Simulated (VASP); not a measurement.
# RuRh (F-43m) in VASP: further runs

RuRh is run at these levels: PBE; tasks: single point.

All numbers are computed with VASP 6.6.1; they aren't measurements. Logs are shortened: lines on timing, memory, paths and dates and some standing lists are left out, and cuts for length are marked.

## (1) The cell of the first run

It takes space group F-43m (No. 216, cubic). Conventional cell: a = 5.468 Å, b = 5.468 Å, c = 5.468 Å, α = 90.00°, β = 90.00°, γ = 90.00°. Ru (site symmetry -43m) has 4 Rh at 2.37 Å within 3.1 Å. Within 3.1 Å of Rh (site symmetry -43m) lie 4 Ru at 2.37 Å.

## (2) Single point, PBE

INCAR reads:

```
  PREC = Accurate
  ENCUT = 500
  EDIFF = 1E-6
  ISMEAR = 0
  SIGMA = 0.1
  LREAL = F
  LASPH = T
  NELM = 120
  ALGO = Normal
  ISIF = 2
  LWAVE = F
  LCHARG = F
  GGA = PE
  NBANDS = 22
  GGA_COMPAT = F
```

KPOINTS reads:

```
Automatic mesh
0
Gamma
  18 18 18
```

POSCAR reads:

```
RuRh
1.0
    0.0000000000      2.7341241645      2.7341241645
    2.7341241645      0.0000000000      2.7341241645
    2.7341241645      2.7341241645      0.0000000000
Ru Rh
1 1
Direct
    0.7500000000      0.7500000000      0.7500000000
    0.0000000000      0.0000000000      0.0000000000
```

Potentials or basis: VASP PAW PBE potentials, release 64 (Ru_pv, Rh_pv).

Launch:

```console
> cat potpaw_PBE.64/Ru_pv/POTCAR potpaw_PBE.64/Rh_pv/POTCAR > POTCAR
> mpirun -np 1 vasp_std > vasp.out
```

OUTCAR:

```text
PREC = Accurate
   ENCUT = 500
   EDIFF = 1E-6
   ISMEAR = 0
   LREAL = F
   LASPH = T
   NELM = 120
   ISIF = 2
   GGA = PE

 ion  position               nearest neighbor table
   1  0.750  0.750  0.750-   2 2.37   2 2.37   2 2.37   2 2.37
   2  0.000  0.000  0.000-   1 2.37   1 2.37   1 2.37   1 2.37

  LATTYP: Found a face centered cubic cell.
 ALAT       =     5.4682483290

  Lattice vectors:

 A1 = (   0.0000000000,   2.7341241645,   2.7341241645)
 A2 = (   2.7341241645,   0.0000000000,   2.7341241645)
 A3 = (   2.7341241645,   2.7341241645,   0.0000000000)

Analysis of symmetry for initial positions (statically):
=====================================================================
 Subroutine PRICEL returns:
 Original cell was already a primitive cell.

 Routine SETGRP: Setting up the symmetry group for a
 face centered cubic supercell.

 Subroutine GETGRP returns: Found 24 space group operations
 (whereof 24 operations were pure point group operations)
 out of a pool of 48 trial point group operations.

The static configuration has the point symmetry T_d .

Analysis of symmetry for dynamics (positions and initial velocities):
=====================================================================
 Subroutine PRICEL returns:
 Original cell was already a primitive cell.

 Routine SETGRP: Setting up the symmetry group for a
 face centered cubic supercell.

 Subroutine GETGRP returns: Found 24 space group operations
 (whereof 24 operations were pure point group operations)
 out of a pool of 48 trial point group operations.

The dynamic configuration has the point symmetry T_d .

 Subroutine INISYM returns: Found 24 space group operations
 (whereof 24 operations are pure point group operations),
 and found     1 'primitive' translations

----------------------------------------------------------------------------------------

                                     Primitive cell

  volume of cell :      40.8775

  direct lattice vectors                    reciprocal lattice vectors
     0.000000000  2.734124164  2.734124164    -0.182873919  0.182873919  0.182873919
     2.734124164  0.000000000  2.734124164     0.182873919 -0.182873919  0.182873919
     2.734124164  2.734124164  0.000000000     0.182873919  0.182873919 -0.182873919

  length of vectors
     3.866635475  3.866635475  3.866635475     0.316746918  0.316746918  0.316746918

  position of ions in fractional coordinates (direct lattice)
     0.750000000  0.750000000  0.750000000
     0.000000000  0.000000000  0.000000000

  ion indices of the primitive-cell ions
   primitive index   ion index
                 1           1
                 2           2

----------------------------------------------------------------------------------------

 KPOINTS: Automatic mesh

Automatic generation of k-mesh.
 Grid dimensions read from file:
 generate k-points for:   18   18   18

 Generating k-lattice:

  Cartesian coordinates                     Fractional coordinates (reciprocal lattice)
    -0.010159662  0.010159662  0.010159662     0.055555556  0.000000000  0.000000000
     0.010159662 -0.010159662  0.010159662     0.000000000  0.055555556  0.000000000
     0.010159662  0.010159662 -0.010159662     0.000000000  0.000000000  0.055555556

  Length of vectors
     0.017597051  0.017597051  0.017597051

  Shift w.r.t. Gamma in fractional coordinates (k-lattice)
     0.000000000  0.000000000  0.000000000

 Subroutine IBZKPT returns following result:
 ===========================================

 Found    195 irreducible k-points:

 Following reciprocal coordinates:
            Coordinates               Weight
  0.000000  0.000000  0.000000      1.000000
  0.055556  0.000000  0.000000      8.000000
  0.111111  0.000000  0.000000      8.000000
  0.166667  0.000000  0.000000      8.000000
  0.222222  0.000000  0.000000      8.000000
  0.277778  0.000000  0.000000      8.000000
[... 16 lines left out ...]
 -0.277778  0.055556  0.000000     24.000000
 -0.222222  0.055556  0.000000     24.000000
 [... further k-points ...]
   k-points           NKPTS =    195   k-points in BZ     NKDIM =    195   number of bands    NBANDS=     22
   number of dos      NEDOS =    301   number of ions     NIONS =      2
   total plane-waves  NPLWV =  21952
   dimension x,y,z NGX =    28 NGY =   28 NGZ =   28
   dimension x,y,z NGXF=    56 NGYF=   56 NGZF=   56
   ions per type =               1   1
   NGX,Y,Z   is equivalent  to a cutoff of  12.04, 12.04, 12.04 a.u.
   NGXF,Y,Z  is equivalent  to a cutoff of  24.08, 24.08, 24.08 a.u.
 SYSTEM =  unknown system
   PREC   = accura    normal or accurate (medium, high low for compatibility)
   ISTART =      0    job   : 0-new  1-cont  2-samecut
   ICHARG =      2    charge: 1-file 2-atom 10-const
   ISPIN  =      1    spin polarized calculation?
   LNONCOLLINEAR =      F non collinear calculations
   LSORBIT =      F    spin-orbit coupling
   LASPH  =      T    aspherical Exc in radial PAW
   ENCUT  =  500.0 eV  36.75 Ry    6.06 a.u.   7.05  7.05  7.05*2*pi/ulx,y,z
   NELM   =    120;   NELMIN=  2; NELMDL= -5     # of ELM steps
   EDIFF  = 0.1E-05   stopping-criterion for ELM
   LREAL  =      F    real-space projection
[... 7 lines left out ...]
   TEBEG  =    0.0;   TEEND  =   0.0 temperature during run
   PSTRESS=    0.0 pullay stress
   NELECT =      29.0000    total number of electrons
   NUPDOWN=      -1.0000    fix difference up-down
   EMIN   =  10.00;   EMAX   =-10.00  energy-range for DOS
   EFERMI =   0.00;   METHOD = LEGACY
   ISMEAR =     0;   SIGMA  =   0.10  broadening in eV -4-tet -1-fermi 0-gaus
   EFERMI_NEDOS =   21; number of points for ismear=-14 and -15
   IALGO  =     38    algorithm
   IMIX   =      4    mixing-type and parameters
     AMIX     =   0.40;   BMIX     =  1.00
     AMIX_MAG =   1.60;   BMIX_MAG =  1.00
  volume/ion in A,a.u.               =      20.44       137.93
  Fermi-wavevector in a.u.,A,eV,Ry     =   1.460089  2.759168 29.005706  2.131859
  Thomas-Fermi vector in A             =   2.576579
   LORBIT       =      0    0 simple, 1 ext, 2 COOP (PROOUT), +10 PAW based schemes
   GGA     = PE    functional components
   LHFCALC =     F    Hartree Fock is set to
   AEXX    =    0.0000 exact exchange contribution
   IVDW    =     0    specifies the selected vdW correction
   LEPSILON=     F    determine dielectric tensor
   LRPA    =     F    only Hartree local field effects (RPA)
 non-spin polarized calculation
 Gauss-broadening in eV      SIGMA  =   0.10
  energy-cutoff  :      500.00
  volume of cell :       40.88
 maximum number of plane-waves:      1056
   NGX = 15   NGY = 15   NGZ = 15

 number of electron      28.9999992 magnetization

 Free energy of the ion-electron system (eV)
  ---------------------------------------------------
  ext. energy  EPLUGINS =         0.00000000
  ---------------------------------------------------
  free energy    TOTEN  =       -14.26022441 eV

  energy without entropy =      -14.25403000  energy(sigma->0) =      -14.25712720

 E-fermi :   6.9013     XC(G=0): -11.2795

 val. band max:        6.9009661032   @ k =  -0.3889   0.1667   0.0556
 cond. band min:       6.9048252193   @ k =   0.4444   0.2778   0.0556
 fundamental gap:      0.0038591161
 Fermi energy:         6.9013088729

 k-point     1 :       0.0000    0.0000    0.0000
  band No.  band energies     occupation
      1     -40.1365      2.00000
      2     -40.1365      2.00000
      3     -40.1365      2.00000
      4     -35.9401      2.00000
      5     -35.9401      2.00000
      6     -35.9401      2.00000
[... 14 lines left out ...]
     21      19.7231      0.00000
     22      19.7231      0.00000

 k-point     2 :       0.0556    0.0000    0.0000
  band No.  band energies     occupation
      1     -40.1370      2.00000
      2     -40.1370      2.00000
      3     -40.1365      2.00000
      4     -35.9404      2.00000
      5     -35.9395      2.00000
      6     -35.9395      2.00000
[... 14 lines left out ...]
     21      19.5758      0.00000
     22      19.5758      0.00000

 k-point     3 :       0.1111    0.0000    0.0000
  band No.  band energies     occupation
      1     -40.1382      2.00000
      2     -40.1382      2.00000
      3     -40.1363      2.00000
      4     -35.9414      2.00000
      5     -35.9380      2.00000
      6     -35.9380      2.00000
[... 14 lines left out ...]
     21      19.2047      0.00000
     22      19.2047      0.00000

 k-point     4 :       0.1667    0.0000    0.0000
  band No.  band energies     occupation
      1     -40.1401      2.00000
      2     -40.1401      2.00000
      3     -40.1360      2.00000
      4     -35.9429      2.00000
      5     -35.9357      2.00000
      6     -35.9357      2.00000
[... 14 lines left out ...]
     21      18.7250      0.00000
     22      18.7250      0.00000

 k-point     5 :       0.2222    0.0000    0.0000
  band No.  band energies     occupation
      1     -40.1424      2.00000
      2     -40.1424      2.00000
      3     -40.1357      2.00000
      4     -35.9447      2.00000
      5     -35.9328      2.00000
      6     -35.9328      2.00000
[... 417 lines left out ...]
 k-point    22 :      -0.3333    0.0556    0.0000
  band No.  band energies     occupation
      1     -40.1512      2.00000
      2     -40.1475      2.00000
      3     -40.1324      2.00000
      4     -35.9506      2.00000
      5     -35.9265      2.00000
      6     -35.9233      2.00000
[... 14 lines left out ...]
     21      17.4937      0.00000
     22      17.7108      0.00000

 k-point    23 :      -0.2778    0.0556    0.0000
  band No.  band energies     occupation
      1     -40.1489      2.00000
      2     -40.1451      2.00000
      3     -40.1331      2.00000
      4     -35.9489      2.00000
      5     -35.9294      2.00000
      6     -35.9259      2.00000
[... 14 lines left out ...]
     21      17.7123      0.00000
     22      18.0614      0.00000

 k-point    24 :      -0.2222    0.0556    0.0000
  band No.  band energies     occupation
      1     -40.1462      2.00000
      2     -40.1426      2.00000
      3     -40.1338      2.00000
      4     -35.9469      2.00000
      5     -35.9325      2.00000
      6     -35.9290      2.00000
[... 14 lines left out ...]
     21      17.9652      0.00000
     22      18.6941      0.00000

 [... further k-points ...]
[... 5 lines left out ...]
  --------------------------------------------------------------------------------------
  -------------------------------------------------------------------------------------
  Total        0.0522816      0.0522816      0.0522816      0.0000000      0.0000000      0.0000000
  in kB        2.0491538      2.0491538      2.0491538      0.0000000      0.0000000      0.0000000
  external PRESSURE =       2.0491538 kB  Pullay stress =       0.0000000 kB

 VOLUME and BASIS-vectors are now :
 -----------------------------------------------------------------------------
  energy-cutoff  :      500.00
  volume of cell :       40.88
      direct lattice vectors                 reciprocal lattice vectors
     0.000000000  2.734124164  2.734124164    -0.182873919  0.182873919  0.182873919
     2.734124164  0.000000000  2.734124164     0.182873919 -0.182873919  0.182873919
     2.734124164  2.734124164  0.000000000     0.182873919  0.182873919 -0.182873919

 POSITION                                       TOTAL-FORCE (eV/Angst)
 -----------------------------------------------------------------------------------
      4.10119      4.10119      4.10119         0.000000     -0.000000      0.000000
      0.00000      0.00000      0.00000        -0.000000      0.000000     -0.000000
 -----------------------------------------------------------------------------------
    total drift:                                0.000002      0.000002      0.000002

  FREE ENERGIE OF THE ION-ELECTRON SYSTEM (eV)
  ---------------------------------------------------
  free  energy   TOTEN  =       -14.2602244055 eV

  energy  without entropy=      -14.2540300010  energy(sigma->0) =      -14.25712720
```

Wall time 2 min (1 thread of Intel Xeon (Emerald Rapids), shared host); peak memory 0.28 GiB.

What came out:

```yaml
Free_energy: -14.2602 eV
Pressure: 0.2 GPa
Band_gap_on_the_k_mesh: zero (an odd number of electrons rules out a gap without spin polarisation)
```

## (3) Single point, PBE

INCAR reads:

```
ALGO = Normal
EDIFF = 1E-6
ENCUT = 500
GGA = PE
GGA_COMPAT = False
ISIF = 2
ISMEAR = 0
LASPH = True
LCHARG = False
LREAL = False
LWAVE = False
NBANDS = 22
NELM = 120
PREC = Accurate
SIGMA = 0.1
```

KPOINTS reads:

```
k-points
0
Gamma
  6 6 6
```

POSCAR reads:

```
RuRh
1.0
    0.0000000000      2.7336280770      2.7336280770
    2.7336280770      0.0000000000      2.7336280770
    2.7336280770      2.7336280770      0.0000000000
Ru Rh
1 1
Direct
    0.2500000000      0.2500000000      0.2500000000
    0.0000000000      0.0000000000      0.0000000000
```

Potentials or basis: VASP PAW PBE potentials, release 64 (Ru_pv, Rh_pv).

Launch:

```console
> cat potpaw_PBE.64/Ru_pv/POTCAR potpaw_PBE.64/Rh_pv/POTCAR > POTCAR
> mpirun -np 1 vasp_std > vasp.out
```

OUTCAR:

```text
EDIFF = 1E-6
   ENCUT = 500
   GGA = PE
   ISIF = 2
   ISMEAR = 0
   LASPH = True
   LREAL = False
   NELM = 120
   PREC = Accurate

 ion  position               nearest neighbor table
   1  0.250  0.250  0.250-   2 2.37   2 2.37   2 2.37   2 2.37
   2  0.000  0.000  0.000-   1 2.37   1 2.37   1 2.37   1 2.37

  LATTYP: Found a face centered cubic cell.
 ALAT       =     5.4672561540

  Lattice vectors:

 A1 = (   0.0000000000,   2.7336280770,   2.7336280770)
 A2 = (   2.7336280770,   0.0000000000,   2.7336280770)
 A3 = (   2.7336280770,   2.7336280770,   0.0000000000)

Analysis of symmetry for initial positions (statically):
=====================================================================
 Subroutine PRICEL returns:
 Original cell was already a primitive cell.

 Routine SETGRP: Setting up the symmetry group for a
 face centered cubic supercell.

 Subroutine GETGRP returns: Found 24 space group operations
 (whereof 24 operations were pure point group operations)
 out of a pool of 48 trial point group operations.

The static configuration has the point symmetry T_d .

Analysis of symmetry for dynamics (positions and initial velocities):
=====================================================================
 Subroutine PRICEL returns:
 Original cell was already a primitive cell.

 Routine SETGRP: Setting up the symmetry group for a
 face centered cubic supercell.

 Subroutine GETGRP returns: Found 24 space group operations
 (whereof 24 operations were pure point group operations)
 out of a pool of 48 trial point group operations.

The dynamic configuration has the point symmetry T_d .

 Subroutine INISYM returns: Found 24 space group operations
 (whereof 24 operations are pure point group operations),
 and found     1 'primitive' translations
[... 96 lines left out ...]
   PSTRESS=    0.0 pullay stress
   NELECT =      29.0000    total number of electrons
   NUPDOWN=      -1.0000    fix difference up-down
   EMIN   =  10.00;   EMAX   =-10.00  energy-range for DOS
   EFERMI =   0.00;   METHOD = LEGACY
   ISMEAR =     0;   SIGMA  =   0.10  broadening in eV -4-tet -1-fermi 0-gaus
   EFERMI_NEDOS =   21; number of points for ismear=-14 and -15
   IALGO  =     38    algorithm
   IMIX   =      4    mixing-type and parameters
     AMIX     =   0.40;   BMIX     =  1.00
     AMIX_MAG =   1.60;   BMIX_MAG =  1.00
  volume/ion in A,a.u.               =      20.43       137.85
  Fermi-wavevector in a.u.,A,eV,Ry     =   1.460354  2.759668 29.016235  2.132633
  Thomas-Fermi vector in A             =   2.576813
   LORBIT       =      0    0 simple, 1 ext, 2 COOP (PROOUT), +10 PAW based schemes
   GGA     = PE    functional components
   LHFCALC =     F    Hartree Fock is set to
   AEXX    =    0.0000 exact exchange contribution
   IVDW    =     0    specifies the selected vdW correction
   LEPSILON=     F    determine dielectric tensor
   LRPA    =     F    only Hartree local field effects (RPA)
 non-spin polarized calculation
 Gauss-broadening in eV      SIGMA  =   0.10
  energy-cutoff  :      500.00
  volume of cell :       40.86
 maximum number of plane-waves:      1056
   NGX = 15   NGY = 15   NGZ = 15

 number of electron      28.9999992 magnetization

 Free energy of the ion-electron system (eV)
  ---------------------------------------------------
  ext. energy  EPLUGINS =         0.00000000
  ---------------------------------------------------
  free energy    TOTEN  =       -14.25231748 eV

  energy without entropy =      -14.23812569  energy(sigma->0) =      -14.24522159

 E-fermi :   6.9308     XC(G=0): -11.2832

 val. band max:        6.7022486444   @ k =  -0.3333   0.1667   0.0000
 cond. band min:       6.9403603994   @ k =   0.5000   0.3333   0.1667
 fundamental gap:      0.2381117550
 Fermi energy:         6.9308021242

 k-point     1 :       0.0000    0.0000    0.0000
  band No.  band energies     occupation
      1     -40.1332      2.00000
      2     -40.1332      2.00000
      3     -40.1332      2.00000
      4     -35.9390      2.00000
      5     -35.9390      2.00000
      6     -35.9390      2.00000
[... 389 lines left out ...]
     21      17.7061      0.00000
     22      19.6344      0.00000

------------------------ aborting loop because EDIFF is reached ----------------------------------------

  FORCE on cell =-STRESS in cart. coord.  units (eV):
  Direction    XX          YY          ZZ          XY          YZ          ZX
  --------------------------------------------------------------------------------------
  -------------------------------------------------------------------------------------
  Total        0.0845791      0.0845791      0.0845791      0.0000000      0.0000000      0.0000000
  in kB        3.3168463      3.3168463      3.3168463      0.0000000      0.0000000      0.0000000
  external PRESSURE =       3.3168463 kB  Pullay stress =       0.0000000 kB

 VOLUME and BASIS-vectors are now :
 -----------------------------------------------------------------------------
  energy-cutoff  :      500.00
  volume of cell :       40.86
      direct lattice vectors                 reciprocal lattice vectors
     0.000000000  2.733628077  2.733628077    -0.182907106  0.182907106  0.182907106
     2.733628077  0.000000000  2.733628077     0.182907106 -0.182907106  0.182907106
     2.733628077  2.733628077  0.000000000     0.182907106  0.182907106 -0.182907106

 POSITION                                       TOTAL-FORCE (eV/Angst)
 -----------------------------------------------------------------------------------
      1.36681      1.36681      1.36681         0.000000     -0.000000     -0.000000
      0.00000      0.00000      0.00000        -0.000000      0.000000      0.000000
 -----------------------------------------------------------------------------------
    total drift:                               -0.000002     -0.000002     -0.000002

  FREE ENERGIE OF THE ION-ELECTRON SYSTEM (eV)
  ---------------------------------------------------
  free  energy   TOTEN  =       -14.2523174827 eV

  energy  without entropy=      -14.2381256921  energy(sigma->0) =      -14.24522159
```

stdout:

```text
POSCAR found type information on POSCAR RuRh
 POSCAR found :  2 types and       2 ions
 scaLAPACK will be used
 LDA part: xc-table for (Slater+PW92), standard interpolation
 POSCAR, INCAR and KPOINTS ok, starting setup
 FFT: planning ... GRIDC
 FFT: planning ... GRID_SOFT
 FFT: planning ... GRID
 WAVECAR not read
 entering main loop
```

It took 18 s on 1 thread of Intel Xeon 8481C, shared host; peak memory 0.16 GiB.

What came out:

```
Free energy            : -14.2523 eV
Pressure               : 0.3 GPa
Band gap on the k mesh : zero (an odd number of electrons rules out a gap without spin polarisation)
```

The gap in the log of VASP goes by the Fermi energy; the results here count the filled bands.